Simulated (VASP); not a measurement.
Method: PBEsol GGA, VASP's PBE PAW potentials (set 64) (plane waves; VASP 6.6.1).

VASP ran on this input.

KPOINTS:
```
Automatic
0
Gamma
  11 11 11
```

POSCAR:
```
TmS
1.0
  0.0000000000   2.6800779339   2.6800779339
  2.6800779339   0.0000000000   2.6800779339
  2.6800779339   2.6800779339   0.0000000000
Tm S
1 1
Cartesian
  2.6800779339   2.6800779339   2.6800779339
  0.0000000000   0.0000000000   0.0000000000
```

INCAR:
```
# general
SYSTEM   =  TmS
PREC     =  Accurate
ENCUT    =  400
LREAL    =  .FALSE.   # projection in real space or not
LASPH    =  .TRUE.   # aspherical one-centre terms

# electronic loop
EDIFF    =  1E-8
NELM     =  100   # most electronic steps
ALGO     =  Normal
LMAXMIX  =  6   # l cut-off of mixed one-centre charges

# smearing
ISMEAR   =  1   # Methfessel-Paxton
SIGMA    =  0.1   # width (eV)

# functional
GGA      =  PS   # PBEsol

# ions
IBRION   =  1   # quasi-Newton
NSW      =  30   # most ionic steps
ISIF     =  2
EDIFFG   =  -0.001

# output
LWAVE    =  .FALSE.
LCHARG   =  .FALSE.
```

POTCAR, in this order: Tm_3 S (PBE.64 set). Program: vasp_std.

The resulting files:

**OUTCAR**
```
 ion  position               nearest neighbor table
   1  0.500  0.500  0.500-   2 2.68   2 2.68   2 2.68   2 2.68   2 2.68   2 2.68
   2  0.000  0.000  0.000-   1 2.68   1 2.68   1 2.68   1 2.68   1 2.68   1 2.68
  LATTYP: Found a face centered cubic cell.
 ALAT       =     5.3601558678
 Subroutine PRICEL returns:
 Original cell was already a primitive cell.
 Subroutine GETGRP returns: Found 48 space group operations
The static configuration has the point symmetry O_h .
The dynamic configuration has the point symmetry O_h .
 Subroutine INISYM returns: Found 48 space group operations
 Subroutine IBZKPT returns following result:
 Found     56 irreducible k-points:

 Following reciprocal coordinates:
            Coordinates               Weight
  0.000000  0.000000  0.000000      1.000000
  0.090909  0.000000  0.000000      8.000000
  0.181818  0.000000  0.000000      8.000000
  0.272727  0.000000  0.000000      8.000000
  0.363636  0.000000  0.000000      8.000000
  0.454545  0.000000  0.000000      8.000000
  0.090909  0.090909  0.000000      6.000000
  0.181818  0.090909  0.000000     24.000000
  0.272727  0.090909  0.000000     24.000000
  0.363636  0.090909  0.000000     24.000000
  0.454545  0.090909  0.000000     24.000000
 -0.454545  0.090909  0.000000     24.000000
 -0.363636  0.090909  0.000000     24.000000
 -0.272727  0.090909  0.000000     24.000000
 -0.181818  0.090909  0.000000     24.000000
 -0.090909  0.090909  0.000000     12.000000
  0.181818  0.181818  0.000000      6.000000
  0.272727  0.181818  0.000000     24.000000
  0.363636  0.181818  0.000000     24.000000
  0.454545  0.181818  0.000000     24.000000
 -0.454545  0.181818  0.000000     24.000000
 -0.363636  0.181818  0.000000     24.000000
 -0.272727  0.181818  0.000000     24.000000
 -0.181818  0.181818  0.000000     12.000000
  0.272727  0.272727  0.000000      6.000000
  0.363636  0.272727  0.000000     24.000000
  0.454545  0.272727  0.000000     24.000000
 -0.454545  0.272727  0.000000     24.000000
 -0.363636  0.272727  0.000000     24.000000
 -0.272727  0.272727  0.000000     12.000000
  0.363636  0.363636  0.000000      6.000000
  0.454545  0.363636  0.000000     24.000000
 -0.454545  0.363636  0.000000     24.000000
 -0.363636  0.363636  0.000000     12.000000
  0.454545  0.454545  0.000000      6.000000
 -0.454545  0.454545  0.000000     12.000000
  0.272727  0.181818  0.090909     24.000000
  0.363636  0.181818  0.090909     48.000000
  0.454545  0.181818  0.090909     48.000000
 -0.454545  0.181818  0.090909     48.000000
   k-points           NKPTS =     56   k-points in BZ     NKDIM =     56   number of bands    NBANDS=     11
   number of dos      NEDOS =    301   number of ions     NIONS =      2
   total plane-waves  NPLWV =  21952
   dimension x,y,z NGX =    28 NGY =   28 NGZ =   28
   dimension x,y,z NGXF=    56 NGYF=   56 NGZF=   56
   ions per type =               1   1
   PREC   = accura    normal or accurate (medium, high low for compatibility)
   ISTART =      0    job   : 0-new  1-cont  2-samecut
   ICHARG =      2    charge: 1-file 2-atom 10-const
   ISPIN  =      1    spin polarized calculation?
   LNONCOLLINEAR =      F non collinear calculations
   LSORBIT =      F    spin-orbit coupling
   INIWAV =      1    electr: 0-lowe 1-rand  2-diag
   ENCUT  =  400.0 eV  29.40 Ry    5.42 a.u.   6.18  6.18  6.18*2*pi/ulx,y,z
   NELM   =    100;   NELMIN=  2; NELMDL= -5     # of ELM steps
   EDIFF  = 0.1E-07   stopping-criterion for ELM
   LREAL  =      F    real-space projection
   NLSPLINE    = F    spline interpolate recip. space projectors
   LMAXMIX     =    6 max onsite mixed and CHGCAR
...
```

File OSZICAR:
```
       N       E                     dE             d eps       ncg     rms          rms(c)
DAV:   1     0.553595908851E+02    0.55360E+02   -0.55856E+03  1240   0.101E+03
DAV:   2    -0.833139539547E+01   -0.63691E+02   -0.59230E+02  1582   0.285E+02
DAV:   3    -0.133394258235E+02   -0.50080E+01   -0.47796E+01  1932   0.546E+01
DAV:   4    -0.135071681970E+02   -0.16774E+00   -0.16523E+00  1959   0.783E+00
DAV:   5    -0.135107230605E+02   -0.35549E-02   -0.34216E-02  1720   0.992E-01    0.231E+01
DAV:   6    -0.133844778332E+02    0.12625E+00   -0.43268E-01  1985   0.497E+00    0.148E+01
DAV:   7    -0.134059880865E+02   -0.21510E-01   -0.14321E-01  2053   0.350E+00    0.133E+00
DAV:   8    -0.133995875393E+02    0.64005E-02   -0.34804E-02  1974   0.143E+00    0.219E-01
DAV:   9    -0.133996036365E+02   -0.16097E-04   -0.85141E-04  1584   0.276E-01    0.130E-01
DAV:  10    -0.133996046563E+02   -0.10198E-05   -0.45771E-05  2072   0.681E-02    0.445E-02
DAV:  11    -0.133996038011E+02    0.85523E-06   -0.12608E-05  2015   0.274E-02    0.346E-02
DAV:  12    -0.133996033098E+02    0.49125E-06   -0.23805E-06  1976   0.124E-02    0.572E-03
DAV:  13    -0.133996033116E+02   -0.17644E-08   -0.12635E-07  1997   0.308E-03    0.575E-04
DAV:  14    -0.133996033326E+02   -0.21000E-07   -0.32835E-09   988   0.508E-04    0.183E-04
DAV:  15    -0.133996033315E+02    0.11515E-08   -0.37032E-10   940   0.313E-04
   1 F= -.13399603E+02 E0= -.13399709E+02  d E =-.133996E+02
```

### OUTCAR
```
------------------------ aborting loop because EDIFF is reached ----------------------------------------
  FORCE on cell =-STRESS in cart. coord.  units (eV):
  Direction    XX          YY          ZZ          XY          YZ          ZX
  --------------------------------------------------------------------------------------
  Total       -0.0017986     -0.0017986     -0.0017986      0.0000000      0.0000000      0.0000000
  in kB       -0.0748470     -0.0748470     -0.0748470      0.0000000      0.0000000      0.0000000
  external PRESSURE =      -0.0748470 kB  Pullay stress =       0.0000000 kB
  volume of cell :       38.50
      direct lattice vectors                 reciprocal lattice vectors
     0.000000000  2.680077934  2.680077934    -0.186561739  0.186561739  0.186561739
     2.680077934  0.000000000  2.680077934     0.186561739 -0.186561739  0.186561739
     2.680077934  2.680077934  0.000000000     0.186561739  0.186561739 -0.186561739
  FREE ENERGIE OF THE ION-ELECTRON SYSTEM (eV)
  ---------------------------------------------------
  free  energy   TOTEN  =       -13.3996033315 eV

  energy  without entropy=      -13.3999199279  energy(sigma->0) =      -13.39970886

 reached required accuracy - stopping structural energy minimisation
```
(Selected blocks of OUTCAR.)

**OUTCAR**
```
 val. band max:        6.8152627891   @ k =   0.4545   0.1818   0.0000

 cond. band min:       6.8548110409   @ k =   0.0909   0.0000   0.0000


 Fermi energy:         6.8369643462

 k-point     1 :       0.0000    0.0000    0.0000
  band No.  band energies     occupation
      1     -19.1088      2.00000
      2     -19.1088      2.00000
      3     -19.1088      2.00000
      4      -8.7921      2.00000
      5       3.4421      2.00000
      6       3.4421      2.00000
      7       3.4421      2.00000
      8       6.6609      2.03196
      9       6.6609      2.03196
     10       6.6609      2.03196
     11       7.6353     -0.00000

 k-point     2 :       0.0909    0.0000    0.0000
  band No.  band energies     occupation
      1     -19.1423      2.00000
      2     -19.1115      2.00000
      3     -19.1115      2.00000
      4      -8.6811      2.00000
      5       2.8683      2.00000
      6       3.1585      2.00000
      7       3.1585      2.00000
      8       6.7730      1.87427
      9       6.8548      0.70321
     10       6.8548      0.70321
     11       8.0770     -0.00000

 k-point     3 :       0.1818    0.0000    0.0000
  band No.  band energies     occupation
      1     -19.2301      2.00000
      2     -19.1186      2.00000
      3     -19.1186      2.00000
      4      -8.3730      2.00000
      5       1.7282      2.00000
      6       2.5773      2.00000
      7       2.5773      2.00000
      8       6.9436     -0.06147
      9       7.3598     -0.00000
     10       7.3598     -0.00000
     11       9.1908      0.00000

 k-point     4 :       0.2727    0.0000    0.0000
  band No.  band energies     occupation
      1     -19.3412      2.00000
      2     -19.1279      2.00000
      3     -19.1279      2.00000
      4      -7.9398      2.00000
      5       0.5765      2.00000
      6       2.0134      2.00000
      7       2.0134      2.00000
      8       7.2718     -0.00000
      9       8.1292     -0.00000
...
```

The 4f electrons are frozen in the core of the lanthanide potential, so 4f levels, which can set the real gap, and their magnetism are missing.

The structure comes from a computed database's TmS entry (Fm-3m); how it stands against other phases isn't given here. It was relaxed first. The start is the result of an earlier pass. The electron count is odd and the run is not spin-polarised, which forces a metal.
